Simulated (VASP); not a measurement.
Method: PBE GGA with spin-orbit coupling, VASP's PBE PAW potentials (set 64) (plane waves; VASP).

Input for VASP

INCAR:
```
SYSTEM = SiRu
PREC = Accurate
ENCUT = 300
EDIFF = 1E-6
NELM = 100
ALGO = Normal
LREAL = .FALSE.
LASPH = .TRUE.
ISMEAR = -1
SIGMA = 0.02
GGA = PE
LMAXMIX = 4
LWAVE = .FALSE.
LCHARG = .FALSE.
ISIF = 2
LSORBIT = .TRUE.
LNONCOLLINEAR = .TRUE.
MAGMOM = 0.0 0.0 0.0 0.0 0.0 0.0 0.0 0.0 0.0 0.0 0.0 0.0 0.0 0.0 0.0 0.0 0.0 0.0 0.0 0.0 0.0 0.0 0.0 0.0
GGA_COMPAT = .FALSE.
LORBIT = 11
```

File KPOINTS:
```
Automatic mesh
0
Gamma
4 4 4
0 0 0
```

### POSCAR
```
SiRu
4.70860
  1.0000000000   0.0000000000   0.0000000000
  0.0000000000   1.0000000000   0.0000000000
  0.0000000000   0.0000000000   1.0000000000
Si Ru
4 4
direct
  0.1624200000   0.3375800000   0.6624200000
  0.3375800000   0.6624200000   0.1624200000
  0.6624200000   0.1624200000   0.3375800000
  0.8375800000   0.8375800000   0.8375800000
  0.8705900000   0.6294100000   0.3705900000
  0.6294100000   0.3705900000   0.8705900000
  0.3705900000   0.8705900000   0.6294100000
  0.1294100000   0.1294100000   0.1294100000
```

POTCAR, in this order: Si Ru_pv (PBE.64 set). Program: vasp_ncl.

Output of the run:

File OUTCAR:
```
 ion  position               nearest neighbor table
   1  0.162  0.338  0.662-   5 2.38   6 2.41   7 2.41   8 2.41   7 2.70   8 2.70   6 2.70   2 2.93
                             2 2.93   3 2.93   4 2.93   3 2.93   4 2.93
   2  0.338  0.662  0.162-   6 2.38   5 2.41   7 2.41   8 2.41   5 2.70   7 2.70   8 2.70   1 2.93
                             1 2.93   3 2.93   3 2.93   4 2.93   4 2.93
   3  0.662  0.162  0.338-   7 2.38   6 2.41   5 2.41   8 2.41   6 2.70   5 2.70   8 2.70   1 2.93
                             4 2.93   2 2.93   2 2.93   1 2.93   4 2.93
   4  0.838  0.838  0.838-   8 2.38   6 2.41   7 2.41   5 2.41   6 2.70   5 2.70   7 2.70   2 2.93
                             3 2.93   1 2.93   3 2.93   1 2.93   2 2.93
   5  0.871  0.629  0.371-   1 2.38   2 2.41   3 2.41   4 2.41   3 2.70   4 2.70   2 2.70   8 2.88
                             6 2.88   6 2.88   8 2.88   7 2.88   7 2.88
   6  0.629  0.371  0.871-   2 2.38   1 2.41   3 2.41   4 2.41   1 2.70   3 2.70   4 2.70   8 2.88
                             5 2.88   5 2.88   7 2.88   7 2.88   8 2.88
   7  0.371  0.871  0.629-   3 2.38   2 2.41   1 2.41   4 2.41   2 2.70   1 2.70   4 2.70   8 2.88
                             8 2.88   5 2.88   6 2.88   6 2.88   5 2.88
   8  0.129  0.129  0.129-   4 2.38   2 2.41   3 2.41   1 2.41   2 2.70   1 2.70   3 2.70   5 2.88
                             6 2.88   7 2.88   7 2.88   5 2.88   6 2.88
  LATTYP: Found a simple cubic cell.
 ALAT       =     4.7086000000
 Subroutine PRICEL returns:
 Original cell was already a primitive cell.
 Subroutine GETGRP returns: Found 12 space group operations
The static configuration has the point symmetry C_3 .
 The point group associated with its full space group is T   .
The dynamic configuration has the point symmetry C_3 .
The overall configuration has the point symmetry C_3 .
 Subroutine INISYM returns: Found 12 space group operations
 Subroutine IBZKPT returns following result:
 Found     12 irreducible k-points:

 Following reciprocal coordinates:
            Coordinates               Weight
  0.000000  0.000000  0.000000      1.000000
  0.250000  0.000000  0.000000      6.000000
  0.500000  0.000000  0.000000      3.000000
  0.250000  0.250000  0.000000     12.000000
  0.500000  0.250000  0.000000      6.000000
 -0.250000  0.500000  0.000000      6.000000
  0.500000  0.500000  0.000000      3.000000
  0.250000  0.250000  0.250000      4.000000
 -0.250000 -0.250000 -0.250000      4.000000
  0.500000  0.250000  0.250000     12.000000
  0.500000  0.500000  0.250000      6.000000
  0.500000  0.500000  0.500000      1.000000
   k-points           NKPTS =     12   k-points in BZ     NKDIM =     12   number of bands    NBANDS=     86
   number of dos      NEDOS =    301   number of ions     NIONS =      8
   total plane-waves  NPLWV =  21952
   dimension x,y,z NGX =    28 NGY =   28 NGZ =   28
   dimension x,y,z NGXF=    56 NGYF=   56 NGZF=   56
   ions per type =               4   4
   PREC   = accura    normal or accurate (medium, high low for compatibility)
   ISTART =      0    job   : 0-new  1-cont  2-samecut
   ICHARG =      2    charge: 1-file 2-atom 10-const
   ISPIN  =      1    spin polarized calculation?
   LNONCOLLINEAR =      T non collinear calculations
   LSORBIT =      T    spin-orbit coupling
   INIWAV =      1    electr: 0-lowe 1-rand  2-diag
   ENCUT  =  300.0 eV  22.05 Ry    4.70 a.u.   6.65  6.65  6.65*2*pi/ulx,y,z
   NELM   =    100;   NELMIN=  2; NELMDL= -5     # of ELM steps
   EDIFF  = 0.1E-05   stopping-criterion for ELM
   LREAL  =      F    real-space projection
   NLSPLINE    = F    spline interpolate recip. space projectors
   LMAXMIX     =    4 max onsite mixed and CHGCAR
   VOSKOWN=      0    Vosko Wilk Nusair interpolation
   EDIFFG = 0.1E-04   stopping-criterion for IOM
   NSW    =      0    number of steps for IOM
   NBLOCK =      1;   KBLOCK =      1    inner block; outer block
   IBRION =     -1    ionic relax: 0-MD 1-quasi-New 2-CG
   NFREE  =      0    steps in history (QN), initial steepest desc. (CG)
   ISIF   =      2    stress and relaxation
   ISYM   =      2    0-nonsym 1-usesym 2-fastsym
   TEIN   =    0.0    initial temperature
   TEBEG  =    0.0;   TEEND  =   0.0 temperature during run
   SMASS  =  -3.00    Nose mass-parameter (am)
   PSTRESS=    0.0 pullay stress
...
```

OSZICAR:
```
       N       E                     dE             d eps       ncg     rms          rms(c)
DAV:   1     0.564998873177E+03    0.56500E+03   -0.30312E+04  2456   0.113E+03
DAV:   2    -0.329494882459E+02   -0.59795E+03   -0.57153E+03  2280   0.391E+02
DAV:   3    -0.664792284901E+02   -0.33530E+02   -0.32615E+02  2496   0.867E+01
DAV:   4    -0.671791560887E+02   -0.69993E+00   -0.69700E+00  2392   0.117E+01
DAV:   5    -0.671985838545E+02   -0.19428E-01   -0.19418E-01  2654   0.183E+00    0.324E+01
DAV:   6    -0.646475857041E+02    0.25510E+01   -0.20415E+01  2268   0.261E+01    0.769E+00
DAV:   7    -0.642370233774E+02    0.41056E+00   -0.26118E+00  2272   0.942E+00    0.753E+00
DAV:   8    -0.641344006207E+02    0.10262E+00   -0.35116E-01  2242   0.326E+00    0.135E+00
DAV:   9    -0.641324307615E+02    0.19699E-02   -0.19335E-02  2524   0.687E-01    0.574E-01
DAV:  10    -0.641316111206E+02    0.81964E-03   -0.11564E-03  2306   0.198E-01    0.340E-01
DAV:  11    -0.641314542529E+02    0.15687E-03   -0.93476E-04  2350   0.193E-01    0.631E-02
DAV:  12    -0.641314375807E+02    0.16672E-04   -0.88902E-05  2284   0.644E-02    0.331E-02
DAV:  13    -0.641314377103E+02   -0.12962E-06   -0.40030E-06  2136   0.106E-02
   1 F= -.64131438E+02 E0= -.64131201E+02  d E =-.473867E-03  mag=    -0.0000    -0.0000    -0.0000
```

### OUTCAR
```
------------------------ aborting loop because EDIFF is reached ----------------------------------------
  FORCE on cell =-STRESS in cart. coord.  units (eV):
  Direction    XX          YY          ZZ          XY          YZ          ZX
  --------------------------------------------------------------------------------------
  Total        2.5180946      2.5180946      2.5180946     -0.0000000     -0.0000000     -0.0000000
  in kB       38.6462381     38.6462381     38.6462381     -0.0000000     -0.0000000     -0.0000000
  external PRESSURE =      38.6462381 kB  Pullay stress =       0.0000000 kB
  volume of cell :      104.39
      direct lattice vectors                 reciprocal lattice vectors
     4.708600000  0.000000000  0.000000000     0.212377352  0.000000000  0.000000000
     0.000000000  4.708600000  0.000000000     0.000000000  0.212377352  0.000000000
     0.000000000  0.000000000  4.708600000     0.000000000  0.000000000  0.212377352
 POSITION                                       TOTAL-FORCE (eV/Angst)
 -----------------------------------------------------------------------------------
      0.76477      1.58953      3.11907        -0.042417      0.042417     -0.042417
      1.58953      3.11907      0.76477         0.042417     -0.042417     -0.042417
      3.11907      0.76477      1.58953        -0.042417     -0.042417      0.042417
      3.94383      3.94383      3.94383         0.042417      0.042417      0.042417
      4.09926      2.96364      1.74496        -0.066798      0.066798     -0.066798
      2.96364      1.74496      4.09926         0.066798     -0.066798     -0.066798
      1.74496      4.09926      2.96364        -0.066798     -0.066798      0.066798
      0.60934      0.60934      0.60934         0.066798      0.066798      0.066798
 -----------------------------------------------------------------------------------
    total drift:                               -0.000000     -0.000000     -0.000000
  FREE ENERGIE OF THE ION-ELECTRON SYSTEM (eV)
  ---------------------------------------------------
  free  energy   TOTEN  =       -64.1314377103 eV

  energy  without entropy=      -64.1309638437  energy(sigma->0) =      -64.13120078

 total charge

# of ion       s       p       d       tot
------------------------------------------
    1        0.739   0.870   0.000   1.610
    2        0.739   0.870   0.000   1.610
    3        0.739   0.870   0.000   1.610
    4        0.739   0.870   0.000   1.610
    5        0.337   6.324   6.184  12.845
    6        0.337   6.324   6.184  12.845
    7        0.337   6.324   6.184  12.845
    8        0.337   6.324   6.184  12.845
--------------------------------------------------
tot          4.307  28.776  24.738  57.821

 magnetization (x)

# of ion       s       p       d       tot
------------------------------------------
    1        0.000   0.000   0.000   0.000
    2       -0.000  -0.000   0.000  -0.000
    3        0.000   0.000   0.000   0.000
    4       -0.000  -0.000   0.000  -0.000
    5        0.000   0.000   0.000   0.000
    6       -0.000  -0.000  -0.000  -0.000
    7        0.000   0.000   0.000   0.000
    8       -0.000  -0.000  -0.000  -0.000
--------------------------------------------------
tot         -0.000  -0.000  -0.000  -0.000

 magnetization (y)

# of ion       s       p       d       tot
------------------------------------------
    1       -0.000  -0.000   0.000  -0.000
    2        0.000   0.000   0.000   0.000
    3        0.000   0.000   0.000   0.000
    4       -0.000  -0.000   0.000  -0.000
    5       -0.000  -0.000  -0.000  -0.000
    6        0.000   0.000   0.000   0.000
    7        0.000   0.000   0.000   0.000
    8       -0.000  -0.000  -0.000  -0.000
--------------------------------------------------
tot         -0.000   0.000  -0.000  -0.000

 magnetization (z)

# of ion       s       p       d       tot
------------------------------------------
    1        0.000   0.000   0.000   0.000
    2        0.000   0.000   0.000   0.000
    3       -0.000  -0.000   0.000  -0.000
    4       -0.000  -0.000   0.000  -0.000
    5        0.000   0.000   0.000   0.000
    6        0.000   0.000   0.000   0.000
    7       -0.000  -0.000  -0.000  -0.000
    8       -0.000  -0.000  -0.000  -0.000
--------------------------------------------------
tot         -0.000  -0.000  -0.000  -0.000

 Ion:    1  E_soc:     -0.0006012

 Ion:    2  E_soc:     -0.0006012

 Ion:    3  E_soc:     -0.0006012

 Ion:    4  E_soc:     -0.0006012

 Ion:    5  E_soc:     -0.2493997

 Ion:    6  E_soc:     -0.2493997

 Ion:    7  E_soc:     -0.2493997

 Ion:    8  E_soc:     -0.2493997
```
(Selected blocks of OUTCAR.)

At this cut-off the stress carries a Pulay error, which pulls relaxed volumes low.

The structure comes from a computed database's SiRu entry; how it stands against other phases isn't given here. The cell was not relaxed at this level. The run is one of a series of settings (GGA_COMPAT = .FALSE., LNONCOLLINEAR = .TRUE., LSORBIT = .TRUE., MAGMOM = 0.0 0.0 0.0 0.0 0.0 0.0 0.0 0.0 0.0 0.0 0.0 0.0 0.0 0.0 0.0 0.0 0.0 0.0 0.0 0.0 0.0 0.0 0.0 0.0, program vasp_ncl against the base run), some of them coarse on purpose.
